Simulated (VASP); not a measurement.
# Mg3PbO (Pm-3m) in VASP: a series of runs

Runs on Mg3PbO. Level: PBEsol. Tasks: single point.

Program: VASP 6.6.1. These are calculated values, not measurements. Logs are shortened: lines on timing, memory, paths and dates and some standing lists are left out, and cuts for length are marked.

**1. The cell of the first run**

The structure is cubic, space group Pm-3m (No. 221). Conventional cell: a = 4.389 Å, b = 4.389 Å, c = 4.389 Å, α = 90.00°, β = 90.00°, γ = 90.00°. Within 4.1 Å of Pb (site symmetry m-3m) lie 12 Mg at 3.10 Å and 8 O at 3.80 Å. O (site symmetry m-3m) has 6 Mg at 2.19 Å within 2.9 Å. Mg (site symmetry 4/mmm) has 2 O at 2.19 Å within 2.9 Å.

**2. Single point, PBEsol**

INCAR reads:

```
SYSTEM = Mg3PbO
ALGO     = Normal         ! electronic algorithm
EDIFF    = 1E-7           ! SCF threshold, eV
ENCUT    = 520            ! plane-wave cutoff, eV
GGA      = PS             ! functional
ISIF     = 2              ! what is computed and relaxed
ISMEAR   = -1             ! smearing method
LASPH    = .TRUE.         ! aspherical terms in the spheres
LCHARG   = .FALSE.        ! write CHGCAR
LREAL    = .FALSE.        ! projectors in reciprocal space
LWAVE    = .FALSE.        ! write WAVECAR
NBANDS   = 21             ! bands
NELM     = 100            ! most SCF steps
PREC     = Accurate       ! precision mode
SIGMA    = 0.05           ! smearing width, eV
```

KPOINTS reads:

```
k-points
0
G
  5 5 5
  0 0 0
```

POSCAR reads:

```
Mg3PbO
1.0
    4.3887107109      0.0000000000      0.0000000000
    0.0000000000      4.3887107109      0.0000000000
    0.0000000000      0.0000000000      4.3887107109
Pb O Mg
1 1 3
Direct
    0.0000000000      0.0000000000      0.0000000000
    0.5000000000      0.5000000000      0.5000000000
    0.5000000000      0.5000000000      0.0000000000
    0.0000000000      0.5000000000      0.5000000000
    0.5000000000      0.0000000000      0.5000000000
```

Potentials or basis: VASP PAW PBE potentials, release 64 (Pb_d, O, Mg).

The run is started by

```sh
$ cat potpaw_PBE.64/Pb_d/POTCAR potpaw_PBE.64/O/POTCAR potpaw_PBE.64/Mg/POTCAR > POTCAR
$ mpirun -np 1 vasp_std > vasp.out
```

OUTCAR:

```text
SYSTEM = Mg3PbO
   EDIFF = 1E-7
   ENCUT = 520
   GGA = PS
   ISIF = 2
   ISMEAR = -1
   LASPH = .TRUE.
   LREAL = .FALSE.
   NELM = 100
   PREC = Accurate

 ion  position               nearest neighbor table
   1  0.000  0.000  0.000-   3 3.10   4 3.10   5 3.10   4 3.10   5 3.10   3 3.10   4 3.10   4 3.10
                             3 3.10   5 3.10   5 3.10   3 3.10
   2  0.500  0.500  0.500-   3 2.19   4 2.19   5 2.19   3 2.19   5 2.19   4 2.19
   3  0.500  0.500  0.000-   2 2.19   2 2.19   4 3.10   5 3.10   1 3.10   4 3.10   5 3.10   1 3.10
                             5 3.10   5 3.10   1 3.10   4 3.10   4 3.10   1 3.10
   4  0.000  0.500  0.500-   2 2.19   2 2.19   3 3.10   5 3.10   1 3.10   3 3.10   1 3.10   5 3.10
                             1 3.10   1 3.10   3 3.10   5 3.10   3 3.10   5 3.10
   5  0.500  0.000  0.500-   2 2.19   2 2.19   3 3.10   4 3.10   1 3.10   3 3.10   1 3.10   3 3.10
                             4 3.10   3 3.10   1 3.10   4 3.10   1 3.10   4 3.10

  LATTYP: Found a simple cubic cell.
 ALAT       =     4.3887107109

  Lattice vectors:

 A1 = (   4.3887107109,   0.0000000000,   0.0000000000)
 A2 = (   0.0000000000,   4.3887107109,   0.0000000000)
 A3 = (   0.0000000000,   0.0000000000,   4.3887107109)

Analysis of symmetry for initial positions (statically):
=====================================================================
 Subroutine PRICEL returns:
 Original cell was already a primitive cell.

 Routine SETGRP: Setting up the symmetry group for a
 simple cubic supercell.

 Subroutine GETGRP returns: Found 48 space group operations
 (whereof 48 operations were pure point group operations)
 out of a pool of 48 trial point group operations.

The static configuration has the point symmetry O_h .

Analysis of symmetry for dynamics (positions and initial velocities):
=====================================================================
 Subroutine PRICEL returns:
 Original cell was already a primitive cell.

 Routine SETGRP: Setting up the symmetry group for a
 simple cubic supercell.

 Subroutine GETGRP returns: Found 48 space group operations
 (whereof 48 operations were pure point group operations)
 out of a pool of 48 trial point group operations.

The dynamic configuration has the point symmetry O_h .

 Subroutine INISYM returns: Found 48 space group operations
 (whereof 48 operations are pure point group operations),
 and found     1 'primitive' translations

----------------------------------------------------------------------------------------

                                     Primitive cell

  volume of cell :      84.5300

  direct lattice vectors                    reciprocal lattice vectors
     4.388710711  0.000000000  0.000000000     0.227857352  0.000000000  0.000000000
     0.000000000  4.388710711  0.000000000     0.000000000  0.227857352  0.000000000
     0.000000000  0.000000000  4.388710711     0.000000000  0.000000000  0.227857352

  length of vectors
     4.388710711  4.388710711  4.388710711     0.227857352  0.227857352  0.227857352

  position of ions in fractional coordinates (direct lattice)
     0.000000000  0.000000000  0.000000000
     0.500000000  0.500000000  0.500000000
     0.500000000  0.500000000  0.000000000
     0.000000000  0.500000000  0.500000000
     0.500000000  0.000000000  0.500000000

  ion indices of the primitive-cell ions
   primitive index   ion index
                 1           1
                 2           2
                 3           3
                 4           4
                 5           5

----------------------------------------------------------------------------------------

 KPOINTS: k-points

Automatic generation of k-mesh.
 Grid dimensions read from file:
 generate k-points for:    5    5    5

 Generating k-lattice:

  Cartesian coordinates                     Fractional coordinates (reciprocal lattice)
     0.045571470  0.000000000  0.000000000     0.200000000  0.000000000  0.000000000
     0.000000000  0.045571470  0.000000000     0.000000000  0.200000000  0.000000000
     0.000000000  0.000000000  0.045571470     0.000000000  0.000000000  0.200000000

  Length of vectors
     0.045571470  0.045571470  0.045571470

  Shift w.r.t. Gamma in fractional coordinates (k-lattice)
     0.000000000  0.000000000  0.000000000

 Subroutine IBZKPT returns following result:
 ===========================================

 Found     10 irreducible k-points:

 Following reciprocal coordinates:
            Coordinates               Weight
  0.000000  0.000000  0.000000      1.000000
  0.200000  0.000000  0.000000      6.000000
  0.400000  0.000000  0.000000      6.000000
  0.200000  0.200000  0.000000     12.000000
  0.400000  0.200000  0.000000     24.000000
  0.400000  0.400000  0.000000     12.000000
  0.200000  0.200000  0.200000      8.000000
  0.400000  0.200000  0.200000     24.000000
  0.400000  0.400000  0.200000     24.000000
  0.400000  0.400000  0.400000      8.000000
   k-points           NKPTS =     10   k-points in BZ     NKDIM =     10   number of bands    NBANDS=     21
   number of dos      NEDOS =    301   number of ions     NIONS =      5
   total plane-waves  NPLWV =  46656
   dimension x,y,z NGX =    36 NGY =   36 NGZ =   36
   dimension x,y,z NGXF=    72 NGYF=   72 NGZF=   72
   ions per type =               1   1   3
   NGX,Y,Z   is equivalent  to a cutoff of  13.64, 13.64, 13.64 a.u.
   NGXF,Y,Z  is equivalent  to a cutoff of  27.27, 27.27, 27.27 a.u.
 SYSTEM =  Mg3PbO
   PREC   = accura    normal or accurate (medium, high low for compatibility)
   ISTART =      0    job   : 0-new  1-cont  2-samecut
   ICHARG =      2    charge: 1-file 2-atom 10-const
   ISPIN  =      1    spin polarized calculation?
   LNONCOLLINEAR =      F non collinear calculations
   LSORBIT =      F    spin-orbit coupling
   LASPH  =      T    aspherical Exc in radial PAW
   ENCUT  =  520.0 eV  38.22 Ry    6.18 a.u.   8.16  8.16  8.16*2*pi/ulx,y,z
   NELM   =    100;   NELMIN=  2; NELMDL= -5     # of ELM steps
   EDIFF  = 0.1E-06   stopping-criterion for ELM
   LREAL  =      F    real-space projection
   EDIFFG = 0.1E-05   stopping-criterion for IOM
   NSW    =      0    number of steps for IOM
   IBRION =     -1    ionic relax: 0-MD 1-quasi-New 2-CG
   NFREE  =      0    steps in history (QN), initial steepest desc. (CG)
   ISIF   =      2    stress and relaxation
   ISYM   =      2    0-nonsym 1-usesym 2-fastsym
   POTIM  = 0.5000    time-step for ionic-motion
   TEBEG  =    0.0;   TEEND  =   0.0 temperature during run
   PSTRESS=    0.0 pullay stress
   NELECT =      26.0000    total number of electrons
   NUPDOWN=      -1.0000    fix difference up-down
   EMIN   =  10.00;   EMAX   =-10.00  energy-range for DOS
   EFERMI =   0.00;   METHOD = LEGACY
   ISMEAR =    -1;   SIGMA  =   0.05  broadening in eV -4-tet -1-fermi 0-gaus
   EFERMI_NEDOS =   21; number of points for ismear=-14 and -15
   IALGO  =     38    algorithm
   IMIX   =      4    mixing-type and parameters
     AMIX     =   0.40;   BMIX     =  1.00
     AMIX_MAG =   1.60;   BMIX_MAG =  1.00
  volume/ion in A,a.u.               =      16.91       114.09
  Fermi-wavevector in a.u.,A,eV,Ry     =   1.105085  2.088308 16.615608  1.221213
  Thomas-Fermi vector in A             =   2.241567
   LORBIT       =      0    0 simple, 1 ext, 2 COOP (PROOUT), +10 PAW based schemes
   GGA     = PS    functional components
   LHFCALC =     F    Hartree Fock is set to
   AEXX    =    0.0000 exact exchange contribution
   IVDW    =     0    specifies the selected vdW correction
   LEPSILON=     F    determine dielectric tensor
   LRPA    =     F    only Hartree local field effects (RPA)
 non-spin polarized calculation
  energy-cutoff  :      520.00
  volume of cell :       84.53
 maximum number of plane-waves:      2301
 NGX is ok and might be reduce to    36
   NGX = 17   NGY = 17   NGZ = 17

 number of electron      25.9999988 magnetization

 Free energy of the ion-electron system (eV)
  ---------------------------------------------------
  ext. energy  EPLUGINS =         0.00000000
  ---------------------------------------------------
  free energy    TOTEN  =       -19.35642701 eV

  energy without entropy =      -19.34678991  energy(sigma->0) =      -19.35160846

 E-fermi :   6.2125     XC(G=0): -10.1525

 val. band max:        6.1392145974   @ k =   0.4000   0.4000   0.0000
 cond. band min:       6.2881828599   @ k =   0.4000   0.4000   0.0000
 fundamental gap:      0.1489682625
 Fermi energy:         6.2125200234

 k-point     1 :       0.0000    0.0000    0.0000
  band No.  band energies     occupation
      1     -13.5059      2.00000
      2     -10.4840      2.00000
      3     -10.4840      2.00000
      4     -10.4627      2.00000
      5     -10.4627      2.00000
      6     -10.4627      2.00000
[... 13 lines left out ...]
     20      12.4005      0.00000
     21      12.4005      0.00000

 k-point     2 :       0.2000    0.0000    0.0000
  band No.  band energies     occupation
      1     -13.4874      2.00000
      2     -10.4828      2.00000
      3     -10.4691      2.00000
      4     -10.4673      2.00000
      5     -10.4673      2.00000
      6     -10.4622      2.00000
[... 13 lines left out ...]
     20      12.3323      0.00000
     21      13.1517      0.00000

 k-point     3 :       0.4000    0.0000    0.0000
  band No.  band energies     occupation
      1     -13.4572      2.00000
      2     -10.4809      2.00000
      3     -10.4749      2.00000
      4     -10.4749      2.00000
      5     -10.4613      2.00000
      6     -10.4449      2.00000
[... 13 lines left out ...]
     20      12.8249      0.00000
     21      13.2096      0.00000
[... 121 lines left out ...]
 k-point     9 :       0.4000    0.4000    0.2000
  band No.  band energies     occupation
      1     -13.4008      2.00000
      2     -10.4874      2.00000
      3     -10.4800      2.00000
      4     -10.4790      2.00000
      5     -10.4463      2.00000
      6     -10.4214      2.00000
[... 13 lines left out ...]
     20      12.9969      0.00000
     21      14.1214      0.00000

 k-point    10 :       0.4000    0.4000    0.4000
  band No.  band energies     occupation
      1     -13.3743      2.00000
      2     -10.4913      2.00000
      3     -10.4913      2.00000
      4     -10.4889      2.00000
      5     -10.4211      2.00000
      6     -10.4211      2.00000
[... 13 lines left out ...]
     20      14.7820      0.00000
     21      15.5480      0.00000

------------------------ aborting loop because EDIFF is reached ----------------------------------------

  FORCE on cell =-STRESS in cart. coord.  units (eV):
  Direction    XX          YY          ZZ          XY          YZ          ZX
  --------------------------------------------------------------------------------------
  -------------------------------------------------------------------------------------
  Total       -0.1716861     -0.1716861     -0.1716861      0.0000000      0.0000000     -0.0000000
  in kB       -3.2541288     -3.2541288     -3.2541288      0.0000000      0.0000000     -0.0000000
  external PRESSURE =      -3.2541288 kB  Pullay stress =       0.0000000 kB

 VOLUME and BASIS-vectors are now :
 -----------------------------------------------------------------------------
  energy-cutoff  :      520.00
  volume of cell :       84.53
      direct lattice vectors                 reciprocal lattice vectors
     4.388710711  0.000000000  0.000000000     0.227857352  0.000000000  0.000000000
     0.000000000  4.388710711  0.000000000     0.000000000  0.227857352  0.000000000
     0.000000000  0.000000000  4.388710711     0.000000000  0.000000000  0.227857352

 POSITION                                       TOTAL-FORCE (eV/Angst)
 -----------------------------------------------------------------------------------
      0.00000      0.00000      0.00000         0.000000      0.000000      0.000000
      2.19436      2.19436      2.19436         0.000000      0.000000      0.000000
      2.19436      2.19436      0.00000         0.000000      0.000000      0.000000
      0.00000      2.19436      2.19436         0.000000      0.000000      0.000000
      2.19436      0.00000      2.19436         0.000000      0.000000      0.000000
 -----------------------------------------------------------------------------------
    total drift:                                0.000000      0.000000      0.000000

  FREE ENERGIE OF THE ION-ELECTRON SYSTEM (eV)
  ---------------------------------------------------
  free  energy   TOTEN  =       -19.3564270129 eV

  energy  without entropy=      -19.3467899092  energy(sigma->0) =      -19.35160846
```

Wall time 12 s (1 thread of Intel Xeon 6975P-C (Granite Rapids), shared host); peak memory 0.21 GiB.

What came out:

| Item | Value |
| --- | --- |
| Free energy | -19.3564 eV |
| Pressure | -0.3 GPa |
| Band gap on the k mesh | 0.15 eV, direct |

Caveat: the PAW data sets were made with another functional, which shifts forces and pressure a little; spin-orbit coupling is left out, which moves the levels of the heavy elements. A k mesh can miss the band edges.

**3. Single point, PBEsol**

This run uses another cell than the first one, of 16.57 Å³/atom, 0.980 times its volume.

INCAR reads:

```
SYSTEM = Mg3PbO
PREC = Accurate
ENCUT = 520
EDIFF = 1E-6
ISMEAR = -1
SIGMA = 0.05
LREAL = .False.
LASPH = .True.
NELM = 60
ALGO = Normal
ISIF = 2
LWAVE = .False.
LCHARG = .False.
GGA = PS
NBANDS = 21
```

KPOINTS reads:

```
regular mesh
0
Gamma
  5 5 5
  0 0 0
```

POSCAR, as its differences from that of step 2:

```diff
@@ -2,5 +2,5 @@
 1.0
-    4.3887107109      0.0000000000      0.0000000000
-    0.0000000000      4.3887107109      0.0000000000
-    0.0000000000      0.0000000000      4.3887107109
+    4.3592553891      0.0000000000      0.0000000000
+    0.0000000000      4.3592553891      0.0000000000
+    0.0000000000      0.0000000000      4.3592553891
 Pb O Mg
```

Potentials or basis: VASP PAW PBE potentials, release 64 (Pb_d, O, Mg).

The run is started by

```sh
$ cat potpaw_PBE.64/Pb_d/POTCAR potpaw_PBE.64/O/POTCAR potpaw_PBE.64/Mg/POTCAR > POTCAR
$ mpirun -np 1 vasp_std > vasp.out
```

Wall time 9.3 s (1 thread of Intel Xeon 6975P-C (Granite Rapids), shared host); peak memory 0.18 GiB.

It converged, with:

| Quantity | Value |
| --- | --- |
| Free energy | -19.3517 eV |
| Pressure | 1.1 GPa |
| Band gap on the k mesh | 0.11 eV, direct |

Levels at points of the mesh, in eV from the valence-band top:
```csv
k point,band 10,band 11,band 12,band 13,band 14,band 15,band 16,band 17
"(0.00, 0.00, 0.00)",-6.06,-0.56,-0.56,-0.56,0.55,0.58,0.58,5.97
```

Caveat: the PAW data sets were made with another functional, which shifts forces and pressure a little; spin-orbit coupling is left out, which moves the levels of the heavy elements. A k mesh can miss the band edges.

**4. Single point, PBEsol**

This run uses another cell than the first one, of 17.24 Å³/atom, 1.020 times its volume.

INCAR reads:

```
PREC = Accurate
ENCUT = 520
EDIFF = 1E-6
ISMEAR = -1
SIGMA = 0.05
LREAL = F
LASPH = T
NELM = 100
ALGO = Normal
ISIF = 2
LWAVE = F
LCHARG = F
GGA = PS
NBANDS = 21
```

KPOINTS reads:

```
Automatic mesh
0
Gamma
  5 5 5
```

POSCAR, as its differences from that of step 3:

```diff
@@ -2,5 +2,5 @@
 1.0
-    4.3592553891      0.0000000000      0.0000000000
-    0.0000000000      4.3592553891      0.0000000000
-    0.0000000000      0.0000000000      4.3592553891
+    4.4177758673      0.0000000000      0.0000000000
+    0.0000000000      4.4177758673      0.0000000000
+    0.0000000000      0.0000000000      4.4177758673
 Pb O Mg
```

The run is started by

```sh
$ cat potpaw_PBE.64/Pb_d/POTCAR potpaw_PBE.64/O/POTCAR potpaw_PBE.64/Mg/POTCAR > POTCAR
$ mpirun -np 1 vasp_std > vasp.out
```

Run time: 12 s. Hardware: 1 thread of Intel Xeon 6975P-C (Granite Rapids), shared host; peak memory 0.21 GiB.

It converged, with:

* Free energy: -19.3470 eV
* Pressure: -1.6 GPa
* Band gap on the k mesh: 0.19 eV, direct

Levels at points of the mesh, in eV from the valence-band top:
| k point | band 9 | band 10 | band 11 | band 12 | band 13 | band 14 | band 15 | band 16 | band 17 | band 18 |
| --- | --- | --- | --- | --- | --- | --- | --- | --- | --- | --- |
| (0.00, 0.00, 0.00) | -5.78 | -5.78 | -0.47 | -0.47 | -0.47 | 0.33 | 0.62 | 0.62 | 6.00 | 6.00 |

Caveat: the PAW data sets were made with another functional, which shifts forces and pressure a little; spin-orbit coupling is left out, which moves the levels of the heavy elements. A k mesh can miss the band edges.

**5. Overview**

| cell | gap on the mesh (eV) | pressure (GPa) |
| --- | --- | --- |
| a = 4.389 Å, 5 atoms | 0.15 | -0.3 |
| a = 4.359 Å, 5 atoms | 0.11 | 1.1 |
| a = 4.418 Å, 5 atoms | 0.19 | -1.6 |

Alike in all rows: task single point; level PBEsol; potentials or basis VASP PAW PBE potentials, release 64 (Pb_d, O, Mg); no spin polarisation; k mesh 5 × 5 × 5; cutoff (eV) 520; smearing fermi-dirac 0.05 eV.

Caveats: the PAW data sets were made with another functional, which shifts forces and pressure a little; spin-orbit coupling is left out, which moves the levels of the heavy elements.

Total energies depend on the potentials used, so only differences within one code and one set of settings carry meaning.
